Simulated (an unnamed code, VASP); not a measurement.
# Ta (Sigma17 (530)[001] symmetric tilt boundary in Ta): VASP beside the unnamed code, part 2 of 2

Aim: how closely do two programs agree when they are given the same cell, functional and k mesh? The cell is taken from a series of runs on this material, whose earlier steps may have relaxed, scaled, displaced or heated it; both programs get it as it stands.

VASP 6.6.1 and the unnamed code.

So far. Step 2 (VASP: single point, PBE): The run ends at a pressure of -2.20 GPa, with forces up to 0.37 eV/Å.

### Step 3. The unnamed code: single point, PBE

Level of this step: the unnamed code beside VASP: Kohn-Sham DFT, plane waves, PBE (unnamed code).

The unnamed code runs on its default PAW (the set named soft_2) files.

The same cell, functional, mesh and smearing now go to the unnamed code, which takes its cutoff from its data sets.

Input file input.yaml:

```yaml
crystal:
  lattice:
    - [6.64, 0.0, 0.0]
    - [-1.66, 9.67938, 0.0]
    - [0.0, 0.0, 21.12725]
  atoms:
    - { symbol: Ta, position: [0.14935, 0.76726, 0.0049] }
    - { symbol: Ta, position: [0.33165, 0.5206, 0.00711] }
    - { symbol: Ta, position: [0.0874, 0.29099, 0.05864] }
    - { symbol: Ta, position: [0.27868, 0.05404, 0.07282] }
    - { symbol: Ta, position: [0.44984, 0.82447, 0.10963] }
    - { symbol: Ta, position: [0.13936, 0.58626, 0.12726] }
    - { symbol: Ta, position: [0.33871, 0.35521, 0.16084] }
    - { symbol: Ta, position: [0.03047, 0.11653, 0.18518] }
    - { symbol: Ta, position: [0.22092, 0.88376, 0.21449] }
    - { symbol: Ta, position: [0.41143, 0.64565, 0.23835] }
    - { symbol: Ta, position: [0.10188, 0.41288, 0.26766] }
    - { symbol: Ta, position: [0.29364, 0.1742, 0.292] }
    - { symbol: Ta, position: [0.49299, 0.94315, 0.32558] }
    - { symbol: Ta, position: [0.18251, 0.70494, 0.34321] }
    - { symbol: Ta, position: [0.35367, 0.47537, 0.38002] }
    - { symbol: Ta, position: [0.04494, 0.23842, 0.3942] }
    - { symbol: Ta, position: [0.3007, 0.00882, 0.44573] }
    - { symbol: Ta, position: [0.48302, 0.76215, 0.44794] }
    - { symbol: Ta, position: [0.39935, 0.26726, 0.94794] }
    - { symbol: Ta, position: [0.58165, 0.0206, 0.94573] }
    - { symbol: Ta, position: [0.3374, 0.79099, 0.8942] }
    - { symbol: Ta, position: [0.52868, 0.55404, 0.88001] }
    - { symbol: Ta, position: [0.69984, 0.32447, 0.84321] }
    - { symbol: Ta, position: [0.38936, 0.08626, 0.82558] }
    - { symbol: Ta, position: [0.58871, 0.85521, 0.792] }
    - { symbol: Ta, position: [0.28047, 0.61653, 0.76766] }
    - { symbol: Ta, position: [0.47092, 0.38376, 0.73835] }
    - { symbol: Ta, position: [0.66143, 0.14565, 0.71449] }
    - { symbol: Ta, position: [0.35187, 0.91288, 0.68518] }
    - { symbol: Ta, position: [0.54364, 0.6742, 0.66084] }
    - { symbol: Ta, position: [0.74299, 0.44315, 0.62726] }
    - { symbol: Ta, position: [0.43251, 0.20494, 0.60963] }
    - { symbol: Ta, position: [0.60367, 0.97537, 0.57282] }
    - { symbol: Ta, position: [0.29494, 0.73842, 0.55864] }
    - { symbol: Ta, position: [0.5507, 0.50882, 0.50711] }
    - { symbol: Ta, position: [0.73302, 0.26215, 0.5049] }
    - { symbol: Ta, position: [0.64935, 0.76726, 0.0049] }
    - { symbol: Ta, position: [0.83165, 0.5206, 0.00711] }
    - { symbol: Ta, position: [0.5874, 0.29099, 0.05864] }
    - { symbol: Ta, position: [0.77868, 0.05404, 0.07282] }
    - { symbol: Ta, position: [0.94984, 0.82447, 0.10963] }
    - { symbol: Ta, position: [0.63936, 0.58626, 0.12726] }
    - { symbol: Ta, position: [0.83871, 0.35521, 0.16084] }
    - { symbol: Ta, position: [0.53048, 0.11653, 0.18518] }
    - { symbol: Ta, position: [0.72092, 0.88376, 0.21449] }
    - { symbol: Ta, position: [0.91143, 0.64565, 0.23835] }
    - { symbol: Ta, position: [0.60187, 0.41288, 0.26766] }
    - { symbol: Ta, position: [0.79364, 0.1742, 0.292] }
    - { symbol: Ta, position: [0.99299, 0.94315, 0.32558] }
    - { symbol: Ta, position: [0.68251, 0.70494, 0.34321] }
    - { symbol: Ta, position: [0.85367, 0.47537, 0.38002] }
    - { symbol: Ta, position: [0.54494, 0.23842, 0.3942] }
    - { symbol: Ta, position: [0.8007, 0.00882, 0.44573] }
    - { symbol: Ta, position: [0.98302, 0.76215, 0.44794] }
    - { symbol: Ta, position: [0.89935, 0.26726, 0.94794] }
    - { symbol: Ta, position: [0.08165, 0.0206, 0.94573] }
    - { symbol: Ta, position: [0.8374, 0.79099, 0.8942] }
    - { symbol: Ta, position: [0.02868, 0.55404, 0.88001] }
    - { symbol: Ta, position: [0.19984, 0.32447, 0.84321] }
    - { symbol: Ta, position: [0.88936, 0.08626, 0.82558] }
    - { symbol: Ta, position: [0.08871, 0.85521, 0.792] }
    - { symbol: Ta, position: [0.78048, 0.61653, 0.76766] }
    - { symbol: Ta, position: [0.97092, 0.38376, 0.73835] }
    - { symbol: Ta, position: [0.16143, 0.14565, 0.71449] }
    - { symbol: Ta, position: [0.85188, 0.91288, 0.68518] }
    - { symbol: Ta, position: [0.04364, 0.6742, 0.66084] }
    - { symbol: Ta, position: [0.24299, 0.44315, 0.62726] }
    - { symbol: Ta, position: [0.93251, 0.20494, 0.60963] }
    - { symbol: Ta, position: [0.10367, 0.97537, 0.57282] }
    - { symbol: Ta, position: [0.79494, 0.73842, 0.55864] }
    - { symbol: Ta, position: [0.0507, 0.50882, 0.50711] }
    - { symbol: Ta, position: [0.23302, 0.26215, 0.5049] }
kpoints:
  mp_grid: { grid: [4, 2, 1] }
hamiltonian:
  xc: pbe
scf:
  occupations: { method: fermi_dirac, width: 0.1 }
output:
  forces: true
```

Launch:

```sh
$ dft run input.yaml --threads 6 --pin off --max-ram 102400MiB --backend cuda --events-out ev --progress --plain --runs-dir out
```

Numbers of over 12 decimals in the logs are rounded to 6 here.

What it wrote:

```text
Warning: the atoms were moved onto the symmetric positions of the space group found under crystal.symmetry.tolerance 1.0e-5 (fractional; no operation is sought that the atoms, as they stand in a round, miss by more than twice it, and no atom is moved by as much as it), and the run uses the moved positions. Before a round's move an operation carried an atom to 2.12e-4 Å from where it should land, the largest such dist [...]
Engine: dft, x86_64-unknown-linux-gnu
Pseudopotentials: kind: paw
Pseudopotential: Ta, paw, valence charge 13, recommended cutoff 420 eV (normal), Ta.paw
Functional definition: PBE
  parameter kappa = 0.804
  parameter beta = 0.066725
  exchange = pbe_x(kappa = kappa, mu = beta*pi^2/3)
  correlation = pbe_c(beta = beta)
device memory: the entry about to start is reckoned to put 29.8 GiB on a device that reports 49.4 GiB free
GPU FFT provider: cuFFT
GPU libraries: cuBLAS 13.8.2, cuFFT 12.4.0, cuSOLVER 12.3.4
Crystal: 72 atoms, lattice volume = 1357.871 Å³
Basis set: ecut = 420 eV, 26531 PW (Γ), exchange–correlation on 90×144×288 points (8 copies of the dense FFT grid, shifted against one another)
Bands: 562, of which v1, the nominal top of the filled ones, is band 468 counted from 1 (467 counted from 0)
Symmetry: 8 space group operations
Space group: P21/c (ITA 14), of the structure as read, at distance tolerance 1.1e-4 Å
k-points: 6 of 8
Non-local potential: Ta, projectors of the file, l = 0: 3, l = 1: 2, l = 2: 2, l = 3: 1
PAW form: soft (Blöchl's): semilocal exchange-correlation on the pseudo side does not see the compensation charge
PAW one-centre angular grid: Ta, 590 points (default); XC on 64 Gauss nodes
Initial density: superposition of atomic densities (neutral atoms: chi_scale 0, normalization atom), corrected by the library's trained network
Initial wavefunctions: pseudopotential atomic-orbital guess
GPU buffer pool allocated for 466560 grid points (all kernels)
GPU transforms: local potential and band sums: pruned to the plane-wave sphere, on 45×72×144
Functional: x = pbe(κ = 0.804, μ = 0.219515), c = pbe(β = 0.066725)
SCF iter   1: F=—  HF=-715112.052197 eV  |F-HF|=—  |Δ(HF+E_count)|=         —  Δρ=5.64e-3  dr2=2.92e0  ethr=1.77e-3  ⟨swp⟩=7.3  Hψ=14643  notcnv=0  defer=2
preconditioner: auto → Kerker (q_TF=auto, 2.564 Å⁻¹)  [metal: Δε(μ)=0.007 eV  Ē_g=3.898 eV  σ=0.100 eV  W_gap=0.02  n_scr=384 (ndim 8)  ℏωp=19.1 eV  f_vac=0.000  D(μ)=88.42/eV (n_scr^D=924)]
SCF iter   2: F=—  HF=-715111.931001 eV  |F-HF|=—  |Δ(HF+E_count)|=   1.21e-1  Δρ=3.03e-3  dr2=8.50e-1  ethr=3.12e-4  ⟨swp⟩=1.0  Hψ=3882  notcnv=0  defer=8
SCF iter   3: F=—  HF=-715111.891364 eV  |F-HF|=—  |Δ(HF+E_count)|=   3.96e-2  Δρ=5.21e-4  dr2=6.50e-3  ethr=9.08e-5  ⟨swp⟩=1.0  Hψ=3343  notcnv=0  defer=8
SCF iter   4: F=—  HF=-715111.890838 eV  |F-HF|=—  |Δ(HF+E_count)|=   5.25e-4  Δρ=1.75e-4  dr2=9.12e-4  ethr=6.94e-7  ⟨swp⟩=2.0  Hψ=4451  notcnv=0  defer=8
SCF iter   5: F=—  HF=-715111.886340 eV  |F-HF|=—  |Δ(HF+E_count)|=   4.50e-3  Δρ=3.32e-5  dr2=4.43e-5  ethr=9.75e-8  ⟨swp⟩=2.0  Hψ=4278  notcnv=0  defer=8
SCF iter   6: F=—  HF=-715111.893084 eV  |F-HF|=—  |Δ(HF+E_count)|=   6.74e-3  Δρ=7.12e-6  dr2=2.14e-6  ethr=4.73e-9  ⟨swp⟩=2.0  Hψ=4567  notcnv=0  defer=8
SCF iter   7: F=-715111.893084 eV  HF=-715111.893084 eV  |F-HF|=2.03e-8  |Δ(HF+E_count)|=   2.20e-7  Δρ=1.32e-6  dr2=3.77e-8  ethr=1.07e-11  ⟨swp⟩=3.0  Hψ=11964  notcnv=0
SCF 1 converged in 7 iterations: F = -715111.893084 eV  dr2 = 3.77e-8
  greatest PAW one-centre occupation: 1.000 electrons in one spin orbital (limit 2), on the Ta atom at site 67 (counted from 0), in its partial waves of l = 0
SCF converged after 7 iterations
Free energy (F): -715111.893084 eV
Harris-Foulkes:  -715111.893084 eV  (|F-HF|=2.03e-8)
Internal energy: -715108.970369 eV  (E = F + TS)
E sigma→0 (E₀):  -715110.431727 eV
Entropy (-TS):   -2.922715 eV (-40.593 meV/atom)
Fermi energy:    17.820566 eV
--- Per-component energies (eV) ---
  E_band       = -8361.503720
  E_kinetic    = 26284.520954
  E_local      = -42340.540456  (includes V_loc(G=0)·N_el)
  E_nonlocal   = 1060.596209
  E_hartree    = 14705.390362
  E_xc         = -15700.276115
  E_vxc        = -14653.238565  (∫ρ·V_xc dr)
  E_paw        = -604550.086793  (= ΣΔE_a)
  E_vpaw       = -8123.636900  (= ΣTr[D̂ρ^β])
  E_aug_tail   = 0.010598  (compensation charges beyond the density's cutoff)
  E_ewald      = -94568.585128
  E_smearing   = -2.922715  (= −TS)
  E_closure    = -0.000000  (closes the sum)
  Σ components = -715111.893084   (vs F -715111.893084, Δ=0.00e0)
--- Forces (eV/Å), atoms counted from 1 ---
  atom   1  Ta    -0.11240004     0.08616414    -0.19262679
  atom   2  Ta     0.07803644     0.35500066    -0.05470905
  atom   3  Ta     0.11271507    -0.11530608    -0.22009089
  atom   4  Ta     0.03281079     0.01010251    -0.20336737
  atom   5  Ta    -0.04111440    -0.07929508    -0.22945664
  atom   6  Ta    -0.08939544    -0.04592259    -0.02885426
  atom   7  Ta    -0.00906667    -0.11625214     0.04912840
  atom   8  Ta     0.08249041     0.01795170    -0.06388061
  atom   9  Ta     0.05339422    -0.08916224     0.10211489
  atom  10  Ta    -0.05339422     0.08916224    -0.10211489
  atom  11  Ta    -0.08249041    -0.01795170     0.06388061
  atom  12  Ta     0.00906667     0.11625214    -0.04912840
  atom  13  Ta     0.08939544     0.04592259     0.02885426
  atom  14  Ta     0.04111440     0.07929508     0.22945664
  atom  15  Ta    -0.03281079    -0.01010251     0.20336737
  atom  16  Ta    -0.11271507     0.11530608     0.22009089
  atom  17  Ta    -0.07803644    -0.35500066     0.05470905
  atom  18  Ta     0.11240004    -0.08616414     0.19262679
  atom  19  Ta    -0.11240004     0.08616414     0.19262679
  atom  20  Ta     0.07803644     0.35500066     0.05470905
  atom  21  Ta     0.11271507    -0.11530608     0.22009089
  atom  22  Ta     0.03281079     0.01010251     0.20336737
  atom  23  Ta    -0.04111440    -0.07929508     0.22945664
  atom  24  Ta    -0.08939544    -0.04592259     0.02885426
[...]
atom  65  Ta    -0.08249041    -0.01795170    -0.06388061
  atom  66  Ta     0.00906667     0.11625214     0.04912840
  atom  67  Ta     0.08939544     0.04592259    -0.02885426
  atom  68  Ta     0.04111440     0.07929508    -0.22945664
  atom  69  Ta    -0.03281079    -0.01010251    -0.20336737
  atom  70  Ta    -0.11271507     0.11530608    -0.22009089
  atom  71  Ta    -0.07803644    -0.35500066    -0.05470905
  atom  72  Ta     0.11240004    -0.08616414    -0.19262679
  max |Σ_I F_I| component: 1.11e-16 eV/Å
```

The job ended after 4.1 s (1 × NVIDIA H100 80GB HBM3 with 6 threads of AMD EPYC 7R13 (Zen 3), shared host; peak memory 1.3 GiB).

### Step 4. Comparison

Known differences besides the potentials themselves: the data sets hold 936 valence electrons in the unnamed code (on its default PAW (the set named soft_2) files) and 792 in VASP; the cutoff is 420 eV in the unnamed code and 400 eV in VASP (PREC = Accurate, projectors in real space). Total energies have different zeros and are not compared.

Forces on 10 of the 72 atoms, those with the largest forces and the largest differences (eV/Å; atoms numbered as in POSCAR):

```
atom         unnamed x, y, z            VASP x, y, z
 Ta2    0.078, 0.355, -0.055    0.081, 0.359, -0.057
 Ta3   0.113, -0.115, -0.220   0.115, -0.117, -0.216
Ta16    -0.113, 0.115, 0.220    -0.115, 0.117, 0.216
Ta17   -0.078, -0.355, 0.055   -0.081, -0.359, 0.057
Ta20     0.078, 0.355, 0.055     0.081, 0.359, 0.057
Ta21    0.113, -0.115, 0.220    0.115, -0.117, 0.216
Ta35  -0.078, -0.355, -0.055  -0.081, -0.359, -0.057
Ta38    0.078, 0.355, -0.055    0.081, 0.359, -0.057
Ta53   -0.078, -0.355, 0.055   -0.081, -0.359, 0.057
Ta56     0.078, 0.355, 0.055     0.081, 0.359, 0.057
```

The forces differ by 2.1 meV/Å r.m.s., which is 1.7 % of the r.m.s. force of 0.126 eV/Å (both taken over all components).

### Step 5. Results

| Quantity | Value |
| --- | --- |
| r.m.s. force difference (single point, PBE) | 2.1 meV/Å |

The r.m.s. force difference is 2.1 meV/Å (single point, PBE), within the 12 meV/Å picked in this series as the mark of a large difference. The data sets hold unlike numbers of valence electrons (936 in the unnamed code and 792 in VASP), so part of the differences may come from the potentials. How closely two codes agree says nothing of how well the functional describes the real material.

[Lines on the potential files, build, host, timing and source positions are cut from VASP's logs without a mark.]

[Logs are printed without paths, hosts, clocks, repeated set-up lines and the standing remarks that a program may print on its own settings, such as how far it seeks lower states.]

[Hosts, paths, dates, database ids (printed as entryN), source tags and the programs' standing remarks are cut or masked in the printed files.]

[VASP runs that did not converge can be left out without a line of their own.]
